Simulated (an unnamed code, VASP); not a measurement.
# GeI2 in two plane-wave programs

Wanted: the spread between two codes on one cell, functional and k mesh. The cell is generated by rule, not measured, and may not be a known phase. The cell is taken from a series of runs on this material, whose earlier steps may have relaxed, scaled, displaced or heated it; both programs get it as it stands.

Method: plane waves, with VASP 6.6.1 beside it; PBEsol, in the unnamed code.

The structure was built from a prototype and need not be the compound's stable phase.

**1. The starting structure**

The structure is cubic, space group Fm-3m (No. 225). The conventional cell has a = 7.392 Å, b = 7.392 Å, c = 7.392 Å, α = 90.00°, β = 90.00°, γ = 90.00°. Nearest to Ge lie 8 I at 3.20 Å. I has 4 Ge at 3.20 Å nearest. Farther neighbours and most contacts between anions are not listed.

Coordinates:

```cif
data_structure
_symmetry_space_group_name_H-M 'P 1'
_symmetry_Int_Tables_number 1
_cell_length_a 5.2271
_cell_length_b 5.2271
_cell_length_c 5.2271
_cell_angle_alpha 60.000
_cell_angle_beta 60.000
_cell_angle_gamma 60.000
_cell_volume 100.99
loop_
_atom_site_label
_atom_site_type_symbol
_atom_site_fract_x
_atom_site_fract_y
_atom_site_fract_z
_atom_site_occupancy
Ge1 Ge 0.00000 0.00000 0.00000 1
I2 I 0.25000 0.25000 0.25000 1
I3 I 0.75000 0.75000 0.75000 1
```

**2. VASP: relaxation of cell and atoms, PBEsol**

The relaxed volume is the usual yardstick between codes: in a stiff, nearly cubic crystal its relative difference is about their pressure difference at one cell divided by the bulk modulus.

Lines of VASP's logs that name or quote its potential files are left out.

File INCAR:

```
SYSTEM = GeI2
PREC     = Accurate       ! precision mode
ENCUT    = 600            ! plane-wave cutoff, eV
EDIFF    = 1E-7           ! SCF threshold, eV
ISMEAR   = 0              ! smearing method
SIGMA    = 0.01           ! smearing width, eV
LREAL    = .False.        ! projectors in reciprocal space
LASPH    = .True.         ! aspherical terms in the spheres
NELM     = 100            ! most SCF steps
ALGO     = Normal         ! electronic algorithm
ISIF     = 3              ! what is computed and relaxed
LWAVE    = .False.        ! write WAVECAR
LCHARG   = .False.        ! write CHGCAR
GGA      = PS             ! functional
IBRION   = 2              ! ionic algorithm
NSW      = 80             ! ionic steps
EDIFFG   = -0.001         ! ionic threshold
```

File POSCAR:

```
GeI2
1.0
    0.0000000000      3.6961256590      3.6961256590
    3.6961256590      0.0000000000      3.6961256590
    3.6961256590      3.6961256590      0.0000000000
Ge I
1 2
Direct
    0.0000000000      0.0000000000      0.0000000000
    0.2500000000      0.2500000000      0.2500000000
    0.7500000000      0.7500000000      0.7500000000
```

File KPOINTS:

```
regular mesh
0
Gamma
  8 8 8
  0 0 0
```

PAW data sets: Ge_d and I (PBE family, release 64).

Command:

```sh
mpirun -np 1 vasp_std > vasp.out
```

Numbers of over 12 decimals in the logs are rounded to 6 here.

Log:

```text
[banner, memory and clock lines left out]
POSCAR found type information on POSCAR GeI
 POSCAR found :  2 types and       3 ions
|                                                                             |
|                                                                             |
|     You enforced a specific xc type in the INCAR file but a different       |
|     [... a line on the potential file left out ...]
|     I HOPE YOU KNOW WHAT YOU ARE DOING!                                     |
|                                                                             |

 LDA part: xc-table for (Slater+PW92), standard interpolation
 POSCAR, INCAR and KPOINTS ok, starting setup
 FFT: planning ... GRIDC
 FFT: planning ... GRID_SOFT
 FFT: planning ... GRID
 WAVECAR not read
 entering main loop
N       E                     dE             d eps       ncg     rms          rms(c)
DAV:   1     0.218520444116E+03    0.21852E+03   -0.14073E+04  1142   0.251E+03
DAV:   2     0.232674515412E+02   -0.19525E+03   -0.19057E+03  1156   0.533E+02
DAV:   3    -0.733147347910E+01   -0.30599E+02   -0.29428E+02  1338   0.140E+02
DAV:   4    -0.875310575636E+01   -0.14216E+01   -0.14137E+01  1168   0.305E+01
DAV:   5    -0.879850090205E+01   -0.45395E-01   -0.45331E-01  1466   0.635E+00    0.546E+00
DAV:   6    -0.860325794508E+01    0.19524E+00   -0.53214E-01  1130   0.532E+00    0.353E+00
DAV:   7    -0.859921072780E+01    0.40472E-02   -0.14552E-01  1190   0.174E+00    0.130E+00
DAV:   8    -0.859883171997E+01    0.37901E-03   -0.25043E-02  1210   0.151E+00    0.263E-01
DAV:   9    -0.859866584565E+01    0.16587E-03   -0.38996E-03  1116   0.544E-01    0.477E-02
DAV:  10    -0.859868704955E+01   -0.21204E-04   -0.45173E-04  1092   0.146E-01    0.331E-02
DAV:  11    -0.859870886944E+01   -0.21820E-04   -0.43127E-05  1082   0.450E-02    0.152E-02
DAV:  12    -0.859871100968E+01   -0.21402E-05   -0.47001E-06  1372   0.233E-02    0.489E-03
DAV:  13    -0.859871176688E+01   -0.75720E-06   -0.17828E-06  1068   0.641E-03    0.344E-03
DAV:  14    -0.859871167487E+01    0.92016E-07   -0.29667E-07   924   0.537E-03
   1 F= -.85987117E+01 E0= -.85987117E+01  d E =-.859871E+01
       N       E                     dE             d eps       ncg     rms          rms(c)
DAV:   1    -0.859876946484E+01   -0.57698E-04   -0.92037E-04  1334   0.416E-01    0.444E-02
DAV:   2    -0.859872815528E+01    0.41310E-04   -0.63923E-05  1334   0.104E-01    0.215E-02
DAV:   3    -0.859871520517E+01    0.12950E-04   -0.25292E-05  1338   0.615E-02    0.761E-03
DAV:   4    -0.859871417104E+01    0.10341E-05   -0.79807E-07  1206   0.723E-03    0.677E-03
DAV:   5    -0.859871376331E+01    0.40774E-06   -0.25789E-07   868   0.585E-03    0.148E-03
DAV:   6    -0.859871374211E+01    0.21193E-07   -0.34444E-08   552   0.232E-03
   2 F= -.85987137E+01 E0= -.85987137E+01  d E =-.206725E-05
[... lines that VASP prints between these steps are left out, but for these:]
 reached required accuracy - stopping structural energy minimisation
```

From OUTCAR (step 2):

```text
 ion  position               nearest neighbor table
   1  0.000  0.000  0.000-   3 3.20   3 3.20   3 3.20   2 3.20   3 3.20   2 3.20   2 3.20   2 3.20

   2  0.250  0.250  0.250-   1 3.20   1 3.20   1 3.20   1 3.20
   3  0.750  0.750  0.750-   1 3.20   1 3.20   1 3.20   1 3.20

----------------------------------------------------------------------------------------

  volume of cell :     100.9881

  direct lattice vectors                    reciprocal lattice vectors
     0.000000000  3.696125659  3.696125659    -0.135276786  0.135276786  0.135276786
     3.696125659  0.000000000  3.696125659     0.135276786 -0.135276786  0.135276786
     3.696125659  3.696125659  0.000000000     0.135276786  0.135276786 -0.135276786

 Following reciprocal coordinates:
            Coordinates               Weight
  0.000000  0.000000  0.000000      1.000000
  0.125000  0.000000  0.000000      8.000000
  0.250000  0.000000  0.000000      8.000000
  0.375000  0.000000  0.000000      8.000000
  0.500000  0.000000  0.000000      4.000000
  0.125000  0.125000  0.000000      6.000000
  0.250000  0.125000  0.000000     24.000000
  0.375000  0.125000  0.000000     24.000000
  0.500000  0.125000  0.000000     24.000000
 -0.375000  0.125000  0.000000     24.000000
 -0.250000  0.125000  0.000000     24.000000
 -0.125000  0.125000  0.000000     12.000000
  0.250000  0.250000  0.000000      6.000000
  0.375000  0.250000  0.000000     24.000000
  0.500000  0.250000  0.000000     24.000000
 -0.375000  0.250000  0.000000     24.000000
 -0.250000  0.250000  0.000000     12.000000
  0.375000  0.375000  0.000000      6.000000
  0.500000  0.375000  0.000000     24.000000
 -0.375000  0.375000  0.000000     12.000000
  0.500000  0.500000  0.000000      3.000000
  0.375000  0.250000  0.125000     24.000000
  0.500000  0.250000  0.125000     48.000000
 -0.375000  0.250000  0.125000     24.000000
 [... further k-points ...]
[...]
18       9.6997      0.00000

 k-point    14 :       0.3750    0.2500    0.0000
  band No.  band energies     occupation
      1     -21.1032      2.00000
      2     -21.1031      2.00000
      3     -21.1031      2.00000
      4     -21.1026      2.00000
      5     -21.1025      2.00000
      6      -8.8446      2.00000
      7      -7.8552      2.00000
      8      -3.8188      2.00000
      9      -0.0419      2.00000
     10      -0.0244      2.00000
     11       1.6861      2.00000
     12       2.7526      2.00000
     13       3.0293      2.00000
     14       3.0371      2.00000
     15       5.2464      0.00000
     16       6.5730      0.00000
     17       6.6001      0.00000
     18      10.0243      0.00000

 k-point    15 :       0.5000    0.2500    0.0000
  band No.  band energies     occupation
      1     -21.1032      2.00000
      2     -21.1031      2.00000
      3     -21.1030      2.00000
      4     -21.1026      2.00000
      5     -21.1025      2.00000
      6      -8.5654      2.00000
      7      -8.0978      2.00000
      8      -4.0962      2.00000
      9      -0.0510      2.00000
     10       0.0059      2.00000
     11       1.6690      2.00000
     12       2.6838      2.00000
     13       2.8150      2.00000
     14       3.2270      2.00000
     15       6.1714      0.00000
     16       6.6343      0.00000
     17       6.6592      0.00000
     18       9.6879      0.00000

 k-point    16 :      -0.3750    0.2500    0.0000
  band No.  band energies     occupation
      1     -21.1032      2.00000
      2     -21.1031      2.00000
      3     -21.1029      2.00000
      4     -21.1027      2.00000
      5     -21.1025      2.00000
      6      -8.4065      2.00000
      7      -8.2706      2.00000
      8      -4.1116      2.00000
      9      -0.0215      2.00000
     10       0.2444      2.00000
     11       1.5532      2.00000
     12       2.4433      2.00000
     13       2.5426      2.00000
     14       3.4971      2.00000
     15       6.3064      0.00000
     16       6.3756      0.00000
     17       6.8738      0.00000
     18       9.4009      0.00000

 [... further k-points ...]

------------------------ aborting loop because EDIFF is reached ----------------------------------------

  FORCE on cell =-STRESS in cart. coord.  units (eV):
  Direction    XX          YY          ZZ          XY          YZ          ZX
  --------------------------------------------------------------------------------------
  augment    48.72444    48.72444    48.72444    -0.00001    -0.00001    -0.00001
  -------------------------------------------------------------------------------------
  Total        0.0010938      0.0010938      0.0010938      0.0000000     -0.0000000      0.0000000
  in kB        0.0173444      0.0173444      0.0173444      0.0000000     -0.0000000      0.0000000
  external PRESSURE =       0.0173444 kB  Pullay stress =       0.0000000 kB

 VOLUME and BASIS-vectors are now :
 -----------------------------------------------------------------------------
  energy-cutoff  :      600.00
  volume of cell :      101.04
      direct lattice vectors                 reciprocal lattice vectors
    -0.000000000  3.696768320  3.696768320    -0.135253269  0.135253269  0.135253269
     3.696768320  0.000000000  3.696768320     0.135253269 -0.135253269  0.135253269
     3.696768320  3.696768320  0.000000000     0.135253269  0.135253269 -0.135253269

 POSITION                                       TOTAL-FORCE (eV/Angst)
 -----------------------------------------------------------------------------------
      3.69677      0.00000      3.69677        -0.000000     -0.000000     -0.000000
      1.84838      1.84838      1.84838         0.000000      0.000000      0.000000
      5.54515      5.54515      5.54515        -0.000000     -0.000000      0.000000
 -----------------------------------------------------------------------------------
    total drift:                               -0.000000      0.000000      0.000000

  FREE ENERGIE OF THE ION-ELECTRON SYSTEM (eV)
  ---------------------------------------------------
  free  energy   TOTEN  =        -8.5987137421 eV

  energy  without entropy=       -8.5987137421  energy(sigma->0) =       -8.59871374

 reached required accuracy - stopping structural energy minimisation

[... 8 further parts left out ...]
```

CONTCAR:

```
GeI2
   1.00000000000000
    -0.0000000000000000    3.6967683202920121    3.6967683202920121
     3.6967683202920121    0.0000000000000000    3.6967683202920121
     3.6967683202920121    3.6967683202920121    0.0000000000000000
  Ge              I
     1     2
Direct
     0.0000000000000000    1.0000000000000000    0.0000000000000000
     0.2500000000000000    0.2500000000000000    0.2500000000000000
     0.7500000000000000    0.7500000000000000    0.7500000000000000
```

(Part 1 of 2 ends here.)

[Lines on the potential files, build, host, timing and source positions are cut from VASP's logs without a mark.]

[Logs are printed without paths, hosts, clocks, repeated set-up lines and the standing remarks that a program may print on its own settings, such as how far it seeks lower states.]

[Hosts, paths, dates, database ids (printed as entryN), source tags and the programs' standing remarks are cut or masked in the printed files.]

[VASP runs that did not converge can be left out without a line of their own.]
